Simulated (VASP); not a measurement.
These are AM05 GGA, VASP's PBE PAW potentials (set 64) (plane waves; VASP 6.6.1) values and carry that method's errors.

VASP input:

POSCAR:
```
As
1
    3.5154889624    -1.8716117226    -0.0458202378
    3.5154889624     1.8716117226    -0.0458202378
    2.5594338641     0.0000000000     3.0517190673
As
2
Direct
  0.2300609579   0.2300609579   0.2300609579
  0.7699390421   0.7699390421   0.7699390421
```

INCAR:
```
SYSTEM=As
PREC=Accurate; ENCUT=520; LREAL=.FALSE.
LASPH=.TRUE.
EDIFF=1E-7; NELM=100; ALGO=Normal
LMAXMIX=4
ISMEAR=1; SIGMA=0.1
GGA=AM
IBRION=2; NSW=30; ISIF=4
EDIFFG=-0.01
LWAVE=.FALSE.; LCHARG=.FALSE.
```

File KPOINTS:
```
Automatic mesh
0
Gamma
12 12 12
0 0 0
```

POTCAR, in this order: As (PBE.64 set). Program: vasp_std.

The run wrote:

### OSZICAR
```
       N       E                     dE             d eps       ncg     rms          rms(c)
DAV:   1     0.299101446509E+02    0.29910E+02   -0.43941E+03  3402   0.929E+02
DAV:   2    -0.849998061897E+01   -0.38410E+02   -0.37304E+02  5252   0.123E+02
DAV:   3    -0.969090100179E+01   -0.11909E+01   -0.11882E+01  3976   0.260E+01
DAV:   4    -0.969679281372E+01   -0.58918E-02   -0.58903E-02  4343   0.187E+00
DAV:   5    -0.969680427076E+01   -0.11457E-04   -0.11457E-04  3934   0.752E-02    0.353E+00
DAV:   6    -0.967975875724E+01    0.17046E-01   -0.50022E-03  3732   0.559E-01    0.211E+00
DAV:   7    -0.967087126413E+01    0.88875E-02   -0.11418E-02  3614   0.869E-01    0.700E-02
DAV:   8    -0.967102061846E+01   -0.14935E-03   -0.28043E-04  3652   0.129E-01    0.263E-02
DAV:   9    -0.967106832479E+01   -0.47706E-04   -0.63538E-05  3781   0.647E-02    0.878E-03
DAV:  10    -0.967106850906E+01   -0.18427E-06   -0.39664E-06  4196   0.144E-02    0.295E-03
DAV:  11    -0.967106870927E+01   -0.20020E-06   -0.80977E-07  3650   0.744E-03    0.904E-04
DAV:  12    -0.967106875316E+01   -0.43898E-07   -0.41493E-08  1960   0.166E-03
   1 F= -.96710688E+01 E0= -.96710990E+01  d E =-.967107E+01
       N       E                     dE             d eps       ncg     rms          rms(c)
DAV:   1    -0.967372075002E+01   -0.26520E-02   -0.13311E-01  3440   0.224E+00    0.941E-02
DAV:   2    -0.967403676327E+01   -0.31601E-03   -0.42456E-03  3804   0.500E-01    0.555E-02
DAV:   3    -0.967399164102E+01    0.45122E-04   -0.83139E-05  4049   0.622E-02    0.221E-02
DAV:   4    -0.967398727366E+01    0.43674E-05   -0.20185E-05  3766   0.316E-02    0.618E-03
DAV:   5    -0.967398665592E+01    0.61773E-06   -0.21588E-06  3602   0.102E-02    0.958E-04
DAV:   6    -0.967398663293E+01    0.22995E-07   -0.93260E-08  1954   0.263E-03
   2 F= -.96739866E+01 E0= -.96740274E+01  d E =-.291788E-02
       N       E                     dE             d eps       ncg     rms          rms(c)
DAV:   1    -0.967444439118E+01   -0.45774E-03   -0.81275E-02  3442   0.175E+00    0.736E-02
DAV:   2    -0.967464060990E+01   -0.19622E-03   -0.25941E-03  3797   0.392E-01    0.429E-02
DAV:   3    -0.967461397572E+01    0.26634E-04   -0.47117E-05  4083   0.473E-02    0.173E-02
DAV:   4    -0.967461098927E+01    0.29864E-05   -0.12108E-05  3750   0.245E-02    0.459E-03
DAV:   5    -0.967461053675E+01    0.45252E-06   -0.12855E-06  3583   0.788E-03    0.729E-04
DAV:   6    -0.967461051746E+01    0.19283E-07   -0.53183E-08  1765   0.199E-03
   3 F= -.96746105E+01 E0= -.96746626E+01  d E =-.354176E-02
       N       E                     dE             d eps       ncg     rms          rms(c)
DAV:   1    -0.967518795911E+01   -0.57742E-03   -0.21127E-02  3474   0.882E-01    0.693E-02
DAV:   2    -0.967508608315E+01    0.10188E-03   -0.60794E-04  3656   0.176E-01    0.378E-02
DAV:   3    -0.967504083576E+01    0.45247E-04   -0.18238E-04  4310   0.839E-02    0.858E-03
DAV:   4    -0.967504138740E+01   -0.55165E-06   -0.13013E-05  3551   0.294E-02    0.380E-03
DAV:   5    -0.967504130531E+01    0.82088E-07   -0.89244E-07  4039   0.699E-03
   4 F= -.96750413E+01 E0= -.96750616E+01  d E =-.430788E-03
       N       E                     dE             d eps       ncg     rms          rms(c)
DAV:   1    -0.967508866591E+01   -0.47279E-04   -0.24478E-03  3476   0.300E-01    0.235E-02
DAV:   2    -0.967507719170E+01    0.11474E-04   -0.69946E-05  3668   0.599E-02    0.128E-02
DAV:   3    -0.967507207875E+01    0.51130E-05   -0.20736E-05  4335   0.283E-02    0.292E-03
DAV:   4    -0.967507212848E+01   -0.49733E-07   -0.14816E-06  3540   0.995E-03    0.129E-03
DAV:   5    -0.967507209642E+01    0.32056E-07   -0.98971E-08  1872   0.240E-03
   5 F= -.96750721E+01 E0= -.96750801E+01  d E =-.461579E-03
```

### OUTCAR
```
------------------------ aborting loop because EDIFF is reached ----------------------------------------
  FORCE on cell =-STRESS in cart. coord.  units (eV):
  Direction    XX          YY          ZZ          XY          YZ          ZX
  --------------------------------------------------------------------------------------
  Total        0.4067075      0.4066819      0.4066843      0.0000000      0.0000000      0.0000079
  in kB       16.0507418     16.0497296     16.0498249      0.0000000      0.0000000      0.0003113
  external PRESSURE =      16.0500987 kB  Pullay stress =       0.0000000 kB
  volume of cell :       40.60
      direct lattice vectors                 reciprocal lattice vectors
     3.479430567 -1.882826129 -0.063725694     0.141563153 -0.265558244 -0.116763570
     3.479430567  1.882826129 -0.063725694     0.141563153  0.265558244 -0.116763570
     2.517646929  0.000000000  3.052373578     0.005910948 -0.000000000  0.322738451
 POSITION                                       TOTAL-FORCE (eV/Angst)
 -----------------------------------------------------------------------------------
      2.19446      0.00000      0.67732        -0.005387     -0.000000     -0.001663
      7.28205      0.00000      2.24760         0.005387      0.000000      0.001663
 -----------------------------------------------------------------------------------
    total drift:                                0.000000     -0.000000      0.000000
  FREE ENERGIE OF THE ION-ELECTRON SYSTEM (eV)
  ---------------------------------------------------
  free  energy   TOTEN  =        -9.6750720964 eV

  energy  without entropy=       -9.6750961380  energy(sigma->0) =       -9.67508011

 reached required accuracy - stopping structural energy minimisation
```
(Selected blocks of OUTCAR.)

CONTCAR:
```
As
   1.00000000000000
     3.4794305672123382   -1.8828261286156396   -0.0637256942215567
     3.4794305672123382    1.8828261286156396   -0.0637256942215567
     2.5176469285601746    0.0000000000000000    3.0523735778741092
  As
     2
Direct
     0.2315680378333771    0.2315680378333771    0.2315680378397984
     0.7684319621666228    0.7684319621666228    0.7684319621602016
```

OUTCAR:
```
 val. band max:        5.8472100499   @ k =   0.4167   0.3333   0.3333

 cond. band min:       6.0302398232   @ k =   0.4167   0.0833   0.0833


 Fermi energy:         6.0255579253

 k-point     1 :       0.0000    0.0000    0.0000
  band No.  band energies     occupation
      1      -9.3767      2.00000
      2       0.6051      2.00000
      3       3.5764      2.00000
      4       3.8355      2.00000
      5       3.8355      2.00000
      6       8.2307      0.00000
      7       9.2054      0.00000
      8       9.2054      0.00000
      9      12.2923      0.00000

 k-point     2 :       0.0833    0.0000   -0.0000
  band No.  band energies     occupation
      1      -9.2804      2.00000
      2       0.1528      2.00000
      3       3.5972      2.00000
      4       3.7941      2.00000
      5       3.9814      2.00000
      6       8.2753      0.00000
      7       8.9811      0.00000
      8       9.0188      0.00000
      9      11.8351      0.00000

 k-point     3 :       0.1667   -0.0000   -0.0000
  band No.  band energies     occupation
      1      -8.9927      2.00000
      2      -0.8975      2.00000
      3       3.5459      2.00000
      4       3.6925      2.00000
      5       4.3362      2.00000
      6       8.0665      0.00000
      7       8.4564      0.00000
      8       8.4870      0.00000
      9      11.5336      0.00000

 k-point     4 :       0.2500   -0.0000   -0.0000
  band No.  band energies     occupation
      1      -8.5177      2.00000
      2      -2.1724      2.00000
      3       3.5085      2.00000
      4       3.5775      2.00000
      5       4.6724      2.00000
      6       7.4649     -0.00000
      7       7.7161     -0.00000
      8       7.8194     -0.00000
      9      12.0751      0.00000

 k-point     5 :       0.3333    0.0000    0.0000
  band No.  band energies     occupation
      1      -7.8650      2.00000
      2      -3.4796      2.00000
      3       3.4872      2.00000
...
```

The compound is As in the a7 structure. It comes out metallic: the sixth band is filled at some k-points and empty at others, so the "val. band max" and "cond. band min" lines only mark filled and empty levels on this mesh and don't give a band gap. This cell is one point of a volume scan, at 0.97 of the reference volume. Symmetry was kept, so distortions that lower it aren't found.
